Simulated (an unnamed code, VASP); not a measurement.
# GaP: VASP beside the unnamed code, part 2 of 2

One calculation is typed for both programs; each brings its own data sets. How far apart do they land? The cell is taken from a series of runs on this material, whose earlier steps may have relaxed, scaled, displaced or heated it; both programs get it as it stands.

VASP 6.6.1 and the unnamed code.

So far: Starting point; the unnamed code: single point, HSE06.

**3. VASP: single point, HSE06**

Level of this step: HSE06; plane waves and PAW (Ga_d, P) (VASP).

The same cell, functional and mesh now go to VASP, with its own data sets.

Lines of VASP's logs that name or quote its potential files are left out.

The run reads the wave functions of an earlier VASP run, which isn't shown here.

Contents of INCAR:

```
SYSTEM = GaP
PREC = Accurate
ENCUT = 400
EDIFF = 1E-06
NELM = 100
ISMEAR = 0
SIGMA = 0.01
LREAL = .FALSE.
ALGO = Normal
LHFCALC = .TRUE.
AEXX = 0.25
GGA = PE
HFSCREEN = 0.208
LASPH = .TRUE.
NBANDS = 89
PRECFOCK = Fast
LORBIT = 11
LWAVE = .FALSE.
LCHARG = .FALSE.
ISIF = 2
```

Contents of POSCAR:

```
GaP
1.0
    0.0000000000      5.3905533987     -5.3905533987
    5.3905533987      5.3905533987      0.0000000000
    5.3905533987      0.0000000000     -5.3905533987
Ga P
8 8
Direct
    0.0000000000      0.0000000000      0.0000000000
    0.0000000000      0.5000000000      0.0000000000
    0.5000000000      0.5000000000      0.0000000000
    0.5000000000      0.0000000000      0.0000000000
    0.0000000000      0.5000000000      0.5000000000
    0.0000000000      0.0000000000      0.5000000000
    0.5000000000      0.0000000000      0.5000000000
    0.5000000000      0.5000000000      0.5000000000
    0.8750000000      0.3750000000      0.8750000000
    0.8750000000      0.8750000000      0.8750000000
    0.3750000000      0.8750000000      0.8750000000
    0.3750000000      0.3750000000      0.8750000000
    0.8750000000      0.8750000000      0.3750000000
    0.8750000000      0.3750000000      0.3750000000
    0.3750000000      0.3750000000      0.3750000000
    0.3750000000      0.8750000000      0.3750000000
```

Contents of KPOINTS:

```
Automatic mesh
0
Gamma
2 2 2
0 0 0
```

Potentials, in the order of the species: Ga_d and P (PBE family, release 64).

The run is started by

```bash
$ export OMP_NUM_THREADS=3
$ mpirun -np 1 vasp_std
```

Numbers of over 12 decimals in the logs are rounded to 6 here.

What it wrote:

```text
[banner, memory and clock lines left out]
running    1 mpi-ranks, on    1 nodes
 distrk:  each k-point on    1 cores,    1 groups
 distr:  one band on    1 cores,    1 groups
 Offloading initialized ...    1 GPUs detected
 POSCAR found type information on POSCAR GaP
 POSCAR found :  2 types and      16 ions
 LDA part: xc-table for (Slater+PW92), standard interpolation
 found WAVECAR, reading the header
 POSCAR, INCAR and KPOINTS ok, starting setup
 FFT: planning ... GRIDC
 FFT: planning ... GRID_SOFT
 FFT: planning ... GRID
 reading WAVECAR
 the WAVECAR file was read successfully
 initial charge from wavefunction
 entering main loop
       N       E                     dE             d eps       ncg     rms          rms(c)
DAV:   1    -0.851545301039E+02   -0.85155E+02   -0.48395E+00   737   0.229E+01    0.260E+00
DAV:   2    -0.851537253351E+02    0.80477E-03   -0.92498E-01   659   0.620E+00    0.271E+00
DAV:   3    -0.851557728536E+02   -0.20475E-02   -0.16596E-01   706   0.211E+00    0.243E+00
DAV:   4    -0.851551301983E+02    0.64266E-03   -0.14037E-02   667   0.599E-01    0.145E+00
DAV:   5    -0.851542822056E+02    0.84799E-03   -0.89589E-04   746   0.137E-01    0.857E-01
DAV:   6    -0.851540060668E+02    0.27614E-03   -0.21798E-04   603   0.732E-02    0.500E-01
DAV:   7    -0.851539147218E+02    0.91345E-04   -0.49644E-05   634   0.447E-02    0.288E-01
DAV:   8    -0.851538788324E+02    0.35889E-04   -0.15417E-05   633   0.308E-02    0.162E-01
DAV:   9    -0.851538642158E+02    0.14617E-04   -0.58456E-06   608   0.197E-02    0.893E-02
DAV:  10    -0.851538590296E+02    0.51862E-05   -0.21274E-06   382   0.116E-02    0.495E-02
DAV:  11    -0.851538573211E+02    0.17085E-05   -0.10835E-06   326   0.919E-03    0.273E-02
DAV:  12    -0.851538565560E+02    0.76505E-06   -0.78014E-07   318   0.702E-03
   1 F= -.85153857E+02 E0= -.85153857E+02  d E =-.224105E-64
```

Parts of OUTCAR (step 3):

```text
ion  position               nearest neighbor table
   1  0.000  0.000  0.000-   9 2.33  10 2.33  11 2.33  13 2.33
   2  0.000  0.500  0.000-   9 2.33  10 2.33  12 2.33  14 2.33
   3  0.500  0.500  0.000-   9 2.33  11 2.33  12 2.33  15 2.33
   4  0.500  0.000  0.000-  10 2.33  11 2.33  12 2.33  16 2.33
   5  0.000  0.500  0.500-   9 2.33  13 2.33  14 2.33  15 2.33
   6  0.000  0.000  0.500-  10 2.33  13 2.33  14 2.33  16 2.33
   7  0.500  0.000  0.500-  11 2.33  13 2.33  15 2.33  16 2.33
   8  0.500  0.500  0.500-  12 2.33  14 2.33  15 2.33  16 2.33
   9  0.875  0.375  0.875-   1 2.33   2 2.33   3 2.33   5 2.33
  10  0.875  0.875  0.875-   1 2.33   2 2.33   4 2.33   6 2.33
  11  0.375  0.875  0.875-   1 2.33   3 2.33   4 2.33   7 2.33
  12  0.375  0.375  0.875-   2 2.33   3 2.33   4 2.33   8 2.33
  13  0.875  0.875  0.375-   1 2.33   5 2.33   6 2.33   7 2.33
  14  0.875  0.375  0.375-   2 2.33   5 2.33   6 2.33   8 2.33
  15  0.375  0.375  0.375-   3 2.33   5 2.33   7 2.33   8 2.33
  16  0.375  0.875  0.375-   4 2.33   6 2.33   7 2.33   8 2.33

  LATTYP: Found a face centered cubic cell.
 ALAT       =    10.7811067974

 Subroutine GETGRP returns: Found 24 space group operations
 (whereof 24 operations were pure point group operations)

The static configuration has the point symmetry T_d .

 Found      3 irreducible k-points:

   k-points           NKPTS =      3   k-points in BZ     NKDIM =      8   number of bands    NBANDS=     89

   dimension x,y,z NGX =    50 NGY =   50 NGZ =   50
   dimension x,y,z NGXF=   100 NGYF=  100 NGZF=  100

   ENCUT  =  400.0 eV  29.40 Ry    5.42 a.u.  12.43 12.43 12.43*2*pi/ulx,y,z

   NELECT =     144.0000    total number of electrons

 k-points in reciprocal lattice and weights: Automatic mesh
   0.00000000  0.00000000  0.00000000       0.125
   0.50000000  0.00000000  0.00000000       0.500
   0.50000000  0.50000000  0.00000000       0.375

  exchange ACFDT corr.  =         0.00000000  see jH, gK, PRB 81, 115126

 average (electrostatic) potential at core
       1 -58.0496       2 -58.0497       3 -58.0496       4 -58.0497       5 -58.0497
       6 -58.0497       7 -58.0496       8 -58.0496       9 -79.4630      10 -79.4630
      11 -79.4630      12 -79.4630      13 -79.4630      14 -79.4630      15 -79.4630
      16 -79.4630

 E-fermi :   4.6891

 k-point     1 :       0.0000    0.0000    0.0000
  band No.  band energies     occupation
    ...
     68       3.3059      2.00000
     69       3.3059      2.00000
     70       4.5697      2.00000
     71       4.5697      2.00000
     72       4.5697      2.00000
     73       6.8083      0.00000
     74       6.8083      0.00000
     75       6.8083      0.00000
     76       7.1240      0.00000
     77       7.1240      0.00000
    ...

 k-point     2 :       0.5000    0.0000    0.0000
  band No.  band energies     occupation
    ...
     68       2.2692      2.00000
     69       3.8281      2.00000
     70       3.8281      2.00000
     71       3.8281      2.00000
     72       3.8281      2.00000
     73       7.7619      0.00000
     74       7.7619      0.00000
     75       7.7946      0.00000
     76       7.7946      0.00000
     77       7.7946      0.00000
    ...

 k-point     3 :       0.5000    0.5000    0.0000
  band No.  band energies     occupation
    ...
     68       2.6712      2.00000
     69       3.2177      2.00000
     70       3.2177      2.00000
     71       3.2177      2.00000
     72       3.2177      2.00000
     73       7.4923      0.00000
     74       7.4923      0.00000
     75       8.6949      0.00000
     76       8.6949      0.00000
     77       8.6949      0.00000
    ...

  Total        7.7813700      7.7813700      7.7813700      0.0000000     -0.0000000      0.0000000
  in kB       39.7957407     39.7957407     39.7957407      0.0000000     -0.0000000      0.0000000
  external PRESSURE =      39.7957407 kB  Pullay stress =       0.0000000 kB

  energy-cutoff  :      400.00
  volume of cell :      313.28
      direct lattice vectors                 reciprocal lattice vectors
     0.000000000  5.390553399 -5.390553399    -0.092754855  0.092754855 -0.092754855
     5.390553399  5.390553399  0.000000000     0.092754855  0.092754855  0.092754855
     5.390553399  0.000000000 -5.390553399     0.092754855 -0.092754855 -0.092754855

 POSITION                                       TOTAL-FORCE (eV/Angst)
 -----------------------------------------------------------------------------------
      0.00000      0.00000      0.00000         0.000000      0.000000     -0.000000
      2.69528      2.69528      0.00000        -0.000000      0.000000     -0.000000
      2.69528      5.39055     -2.69528        -0.000000      0.000000     -0.000000
      0.00000      2.69528     -2.69528         0.000000      0.000000      0.000000
      5.39055      2.69528     -2.69528         0.000000      0.000000      0.000000
      2.69528      0.00000     -2.69528        -0.000000      0.000000      0.000000
      2.69528      2.69528     -5.39055         0.000000      0.000000      0.000000
      5.39055      5.39055     -5.39055        -0.000000      0.000000      0.000000
      6.73819      6.73819     -9.43347        -0.000000     -0.000000     -0.000000
      9.43347      9.43347     -9.43347        -0.000000     -0.000000     -0.000000
      9.43347      6.73819     -6.73819        -0.000000     -0.000000     -0.000000
      6.73819      4.04292     -6.73819         0.000000     -0.000000     -0.000000
      6.73819      9.43347     -6.73819         0.000000     -0.000000     -0.000000
      4.04292      6.73819     -6.73819        -0.000000     -0.000000     -0.000000
      4.04292      4.04292     -4.04292        -0.000000     -0.000000     -0.000000
      6.73819      6.73819     -4.04292        -0.000000     -0.000000     -0.000000
 -----------------------------------------------------------------------------------
    total drift:                               -0.000474     -0.000356      0.000366

  FREE ENERGIE OF THE ION-ELECTRON SYSTEM (eV)
  ---------------------------------------------------
  free  energy   TOTEN  =       -85.1538565560 eV

  energy  without entropy=      -85.1538565560  energy(sigma->0) =      -85.15385656

 total charge
# of ion       s       p       d       tot
------------------------------------------
    1        0.819   0.895  10.039  11.753
    2        0.819   0.895  10.039  11.753
    3        0.819   0.895  10.039  11.753
    4        0.819   0.895  10.039  11.753
    5        0.819   0.895  10.039  11.753
    6        0.819   0.895  10.039  11.753
    7        0.819   0.895  10.039  11.753
    8        0.819   0.895  10.039  11.753
    9        1.003   1.588   0.000   2.591
   10        1.003   1.588   0.000   2.591
   11        1.003   1.588   0.000   2.591
   12        1.003   1.588   0.000   2.591
   13        1.003   1.588   0.000   2.591
   14        1.003   1.588   0.000   2.591
   15        1.003   1.588   0.000   2.591
   16        1.003   1.588   0.000   2.591
--------------------------------------------------
tot         14.574  19.869  80.308 114.752
```

The run ends at a pressure of 3.98 GPa.

**4. Side by side**

Known differences besides the potentials themselves: exact exchange at q = 0 is treated differently, which shows on coarse meshes; VASP keeps PBE cores, the unnamed code makes them for the functional; fixed occupations in the unnamed code, narrow Gaussian smearing in VASP; the cutoff is 420 eV in the unnamed code and 400 eV in VASP; VASP takes a coarser grid for exact exchange (PRECFOCK = Fast). Total energies have different zeros and are not compared.

Compared:

| quantity | unnamed code | VASP | difference |
| --- | --- | --- | --- |
| gap on the k mesh (eV) | 2.235 | 2.239 | -0.004 |

A gap on the mesh is an upper bound, since the band edges may lie between its points.

**5. Results**

```json
{
 "difference in gap on the k mesh (single point, HSE06)": "-0.0038 eV"
}
```

What this shows: The difference in gap on the k mesh is -0.0038 eV (single point, HSE06), within the 0.08 eV picked in this series as the mark of a large difference. Such differences can come from data sets, numerical settings and the points named under the comparisons, not from the functional's error against experiment.

[Lines on the potential files, build, host, timing and source positions are cut from VASP's logs without a mark.]

[Logs are printed without paths, hosts, clocks, repeated set-up lines and the standing remarks that a program may print on its own settings, such as how far it seeks lower states.]

[Hosts, paths, dates, database ids (printed as entryN), source tags and the programs' standing remarks are cut or masked in the printed files.]

[VASP runs that did not converge can be left out without a line of their own.]
